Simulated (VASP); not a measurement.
Calculation: RPBE GGA, VASP's PBE PAW potentials (set 64) (plane waves; VASP).

VASP ran on this input.

INCAR:
```
LMAXMIX = 4   ! l cut-off of mixed one-centre charges
ENCUT = 520
SIGMA = 0.1   ! width (eV)
LCHARG = F
NSW = 60   ! most ionic steps
GGA = RP   ! RPBE
LASPH = T   ! aspherical one-centre terms
ISMEAR = 1   ! Methfessel-Paxton
EDIFFG = -0.01   ! ionic stop
EDIFF = 1E-6   ! SCF stop (eV)
SYSTEM = TiN
NELM = 100
PREC = Accurate
ALGO = Normal   ! blocked Davidson
LREAL = F
IBRION = 2
ISIF = 3   ! ions, shape and volume
LWAVE = F
```

POSCAR:
```
TiN
1.0
  0.0000000000   2.1200000000   2.1200000000
  2.1200000000   0.0000000000   2.1200000000
  2.1200000000   2.1200000000   0.0000000000
Ti N
1 1
direct
  0.0000000000   0.0000000000   0.0000000000
  0.5000000000   0.5000000000   0.5000000000
```

KPOINTS:
```
Automatic
0
gamma
  13 13 13
0 0 0
```

POTCAR, in this order: Ti_sv N (PBE.64 set). Program: vasp_std.

What VASP printed:

### OSZICAR
```
       N       E                     dE             d eps       ncg     rms          rms(c)
DAV:   1     0.144324097877E+03    0.14432E+03   -0.90906E+03  2016   0.171E+03
DAV:   2    -0.105990645285E+02   -0.15492E+03   -0.14871E+03  2148   0.419E+02
DAV:   3    -0.231460818315E+02   -0.12547E+02   -0.12220E+02  2496   0.116E+02
DAV:   4    -0.237580038760E+02   -0.61192E+00   -0.60989E+00  2744   0.245E+01
DAV:   5    -0.237774172427E+02   -0.19413E-01   -0.19411E-01  2700   0.370E+00    0.183E+01
DAV:   6    -0.189431884738E+02    0.48342E+01   -0.31113E+01  2472   0.709E+01    0.658E+00
DAV:   7    -0.186879130865E+02    0.25528E+00   -0.32188E+00  2352   0.231E+01    0.479E+00
DAV:   8    -0.187409124956E+02   -0.52999E-01   -0.91160E-01  2200   0.141E+01    0.316E+00
DAV:   9    -0.186704128068E+02    0.70500E-01   -0.18555E-01  2188   0.672E+00    0.110E+00
DAV:  10    -0.186660841756E+02    0.43286E-02   -0.59332E-02  2224   0.364E+00    0.411E-01
DAV:  11    -0.186652033622E+02    0.88081E-03   -0.49808E-03  2348   0.938E-01    0.138E-01
DAV:  12    -0.186651090491E+02    0.94313E-04   -0.10250E-03  2628   0.516E-01    0.406E-02
DAV:  13    -0.186650981509E+02    0.10898E-04   -0.16895E-04  2532   0.188E-01    0.145E-02
DAV:  14    -0.186650971208E+02    0.10301E-05   -0.74795E-06  2376   0.378E-02    0.393E-03
DAV:  15    -0.186650969532E+02    0.16761E-06   -0.13010E-06  1632   0.157E-02
   1 F= -.18665097E+02 E0= -.18664863E+02  d E =-.186651E+02
       N       E                     dE             d eps       ncg     rms          rms(c)
DAV:   1    -0.192548749037E+02   -0.58978E+00   -0.15282E+01  2020   0.647E+01    0.742E+00
DAV:   2    -0.187214945224E+02    0.53338E+00   -0.27655E+00  2280   0.254E+01    0.216E+00
DAV:   3    -0.186397328491E+02    0.81762E-01   -0.48169E-01  2480   0.637E+00    0.816E-01
DAV:   4    -0.186417970345E+02   -0.20642E-02   -0.12206E-01  2144   0.401E+00    0.454E-01
DAV:   5    -0.186513331354E+02   -0.95361E-02   -0.16391E-02  3140   0.116E+00    0.304E-01
DAV:   6    -0.186536844629E+02   -0.23513E-02   -0.16473E-03  2368   0.293E-01    0.224E-01
DAV:   7    -0.186570326277E+02   -0.33482E-02   -0.60416E-03  3184   0.468E-01    0.562E-02
DAV:   8    -0.186570717706E+02   -0.39143E-04   -0.38548E-04  2240   0.156E-01    0.136E-02
DAV:   9    -0.186570763999E+02   -0.46293E-05   -0.20484E-05  2920   0.414E-02    0.344E-03
DAV:  10    -0.186570766396E+02   -0.23970E-06   -0.74018E-07  1344   0.768E-03
   2 F= -.18657077E+02 E0= -.18656875E+02  d E =0.802031E-02
       N       E                     dE             d eps       ncg     rms          rms(c)
DAV:   1    -0.188653746681E+02   -0.20830E+00   -0.49078E+00  2024   0.351E+01    0.409E+00
DAV:   2    -0.186918666336E+02    0.17351E+00   -0.64331E-01  2160   0.131E+01    0.117E+00
DAV:   3    -0.186709264909E+02    0.20940E-01   -0.12054E-01  2424   0.303E+00    0.420E-01
DAV:   4    -0.186711790654E+02   -0.25257E-03   -0.36451E-02  2172   0.226E+00    0.276E-01
DAV:   5    -0.186738096487E+02   -0.26306E-02   -0.53314E-03  3060   0.757E-01    0.152E-01
DAV:   6    -0.186745600356E+02   -0.75039E-03   -0.10109E-03  2128   0.303E-01    0.178E-01
DAV:   7    -0.186756686864E+02   -0.11087E-02   -0.19336E-03  3176   0.434E-01    0.169E-02
DAV:   8    -0.186756847891E+02   -0.16103E-04   -0.16492E-04  2884   0.941E-02    0.122E-02
DAV:   9    -0.186756847973E+02   -0.82262E-08   -0.35083E-06  2172   0.161E-02
   3 F= -.18675685E+02 E0= -.18675466E+02  d E =-.105878E-01
       N       E                     dE             d eps       ncg     rms          rms(c)
DAV:   1    -0.186759325341E+02   -0.24774E-03   -0.71879E-03  2024   0.138E+00    0.159E-01
DAV:   2    -0.186756802489E+02    0.25229E-03   -0.10100E-03  2120   0.512E-01    0.439E-02
DAV:   3    -0.186756544540E+02    0.25795E-04   -0.18644E-04  2408   0.121E-01    0.155E-02
DAV:   4    -0.186756581700E+02   -0.37159E-05   -0.55261E-05  2152   0.865E-02    0.106E-02
DAV:   5    -0.186756629903E+02   -0.48203E-05   -0.63437E-06  2792   0.254E-02    0.771E-03
DAV:   6    -0.186756643902E+02   -0.13999E-05   -0.77191E-07  1116   0.784E-03    0.736E-03
DAV:   7    -0.186756691541E+02   -0.47639E-05   -0.62047E-06  2196   0.216E-02    0.190E-03
DAV:   8    -0.186756691162E+02    0.37884E-07   -0.87489E-07  1400   0.792E-03
   4 F= -.18675669E+02 E0= -.18675450E+02  d E =-.105722E-01
       N       E                     dE             d eps       ncg     rms          rms(c)
DAV:   1    -0.186757380351E+02   -0.68881E-04   -0.13898E-03  2024   0.601E-01    0.689E-02
DAV:   2    -0.186756907546E+02    0.47280E-04   -0.19535E-04  2168   0.224E-01    0.195E-02
DAV:   3    -0.186756844156E+02    0.63390E-05   -0.36129E-05  2364   0.534E-02    0.718E-03
DAV:   4    -0.186756844528E+02   -0.37211E-07   -0.10756E-05  2148   0.382E-02    0.463E-03
DAV:   5    -0.186756847547E+02   -0.30189E-06   -0.12540E-06  1500   0.122E-02
   5 F= -.18675685E+02 E0= -.18675466E+02  d E =-.105878E-01
       N       E                     dE             d eps       ncg     rms          rms(c)
DAV:   1    -0.186756860205E+02   -0.15677E-05   -0.10334E-05  2024   0.573E-02    0.410E-03
DAV:   2    -0.186756858269E+02    0.19361E-06   -0.13680E-06  1228   0.191E-02
   6 F= -.18675686E+02 E0= -.18675467E+02  d E =-.107221E-05
       N       E                     dE             d eps       ncg     rms          rms(c)
DAV:   1    -0.186756925054E+02   -0.64849E-05   -0.11584E-04  2016   0.180E-01    0.199E-02
DAV:   2    -0.186756885303E+02    0.39751E-05   -0.17876E-05  2216   0.669E-02    0.544E-03
DAV:   3    -0.186756880121E+02    0.51819E-06   -0.33598E-06  1712   0.166E-02
   7 F= -.18675688E+02 E0= -.18675469E+02  d E =-.325737E-05
       N       E                     dE             d eps       ncg     rms          rms(c)
DAV:   1    -0.186756880845E+02    0.44579E-06   -0.62603E-07  1032   0.806E-03    0.120E-03
DAV:   2    -0.186756880809E+02    0.35966E-08   -0.26874E-07  1008   0.418E-03
   8 F= -.18675688E+02 E0= -.18675469E+02  d E =-.688024E-07
```

**OUTCAR**
```
------------------------ aborting loop because EDIFF is reached ----------------------------------------
  FORCE on cell =-STRESS in cart. coord.  units (eV):
  Direction    XX          YY          ZZ          XY          YZ          ZX
  --------------------------------------------------------------------------------------
  Total        0.0143445      0.0143445      0.0143445      0.0000000      0.0000000      0.0000000
  in kB        1.1760159      1.1760159      1.1760159      0.0000000      0.0000000      0.0000000
  external PRESSURE =       1.1760159 kB  Pullay stress =       0.0000000 kB
  volume of cell :       19.54
      direct lattice vectors                 reciprocal lattice vectors
     0.000000000  2.137884592  2.137884592    -0.233876048  0.233876048  0.233876048
     2.137884592  0.000000000  2.137884592     0.233876048 -0.233876048  0.233876048
     2.137884592  2.137884592 -0.000000000     0.233876048  0.233876048 -0.233876048
 POSITION                                       TOTAL-FORCE (eV/Angst)
 -----------------------------------------------------------------------------------
      0.00000      0.00000      0.00000         0.000000     -0.000000     -0.000000
      2.13788      2.13788      2.13788        -0.000000      0.000000      0.000000
 -----------------------------------------------------------------------------------
    total drift:                                0.000000     -0.000000     -0.000000
  FREE ENERGIE OF THE ION-ELECTRON SYSTEM (eV)
  ---------------------------------------------------
  free  energy   TOTEN  =       -18.6756880809 eV

  energy  without entropy=      -18.6750309978  energy(sigma->0) =      -18.67546905

 reached required accuracy - stopping structural energy minimisation
```
(Selected blocks of OUTCAR.)

**CONTCAR**
```
TiN
   1.00000000000000
     0.0000000000000000    2.1378845919344140    2.1378845919344140
     2.1378845919344140    0.0000000000000000    2.1378845919344140
     2.1378845919344140    2.1378845919344140   -0.0000000000000000
  Ti              N
     1     1
Direct
     0.0000000000000000    0.0000000000000000    0.0000000000000000
     0.5000000000000000    0.5000000000000000    0.5000000000000000
```

Energy and stress use the plane-wave basis of the starting cell.

The compound is TiN in the rock salt structure. This run relaxes it. Symmetry was kept, so distortions that lower it aren't found. The electron count is odd and the run is not spin-polarised, which forces a metal.
